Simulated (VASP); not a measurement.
```
MnSb
1.0
    2.06047    -3.61002     0.00000
    2.06047     3.61002     0.00000
    0.00000     0.00000     5.90046
Mn Sb
2 2
Cartesian
  0.00000   0.00000   2.95023
  0.00000   0.00000   0.00000
  2.06047   1.20334   1.47512
  2.10286  -1.20334   4.42535
```
Starting moments (μB, in the order of the record's atoms Mn Mn Sb Sb): 3.6 3.6 0.0 0.0.

The base run (VASP): PBE GGA, plane waves, VASP's PBE PAW potentials (set 64). Numerical set-up: 400 eV cut-off, 8×8×5 Γ-centred mesh, first-order Methfessel-Paxton smearing of 0.10 eV, potentials Mn_pv Sb.

One setting is varied; ΔE counts from the base run. The base run took about 3 core-minutes. The timings are rough (shared machines, no repeats); factors under 2 mean little.

Pressures at a finite cut-off, here 400 eV, hold a Pulay part, which wasn't tested here.

```tsv
setting	cost over the base run	electronic steps	bands	ΔE (meV/atom)	pressure (GPa)
ISPIN = 1, the spin start removed	___	___	22	___	___
MAGMOM = 3.6 -3.6 0.0 0.0	within a factor of 2	15	22	55.7	-4.91
NUPDOWN = 5	within a factor of 2	15	26	115.1	-10.41
MAGMOM = 5.6 5.6 0.0 0.0	within a factor of 2	15	28	0.0	-3.80
NUPDOWN = 7	within a factor of 2	16	26	0.1	-3.61
MAGMOM = 0.72 0.72 0.0 0.0	within a factor of 2	21	23	0.0	-3.78
base run	reference	16	26	0.0	-3.80
NUPDOWN = 2	within a factor of 2	29	26	423.5	-15.01
```

Problem. What belongs in the gaps?

Solution. 
- ISPIN = 1, the spin start removed, cost over the base run: about 1/2
- ISPIN = 1, the spin start removed, electronic steps: 14
- ISPIN = 1, the spin start removed, ΔE (meV/atom): 553.5
- ISPIN = 1, the spin start removed, pressure (GPa): -17.24

Left out are runs that failed, have no time on record or changed the cell.

The compound is MnSb in the NiAs type structure. The cell was not relaxed at this level, it is distorted from the ideal structure.
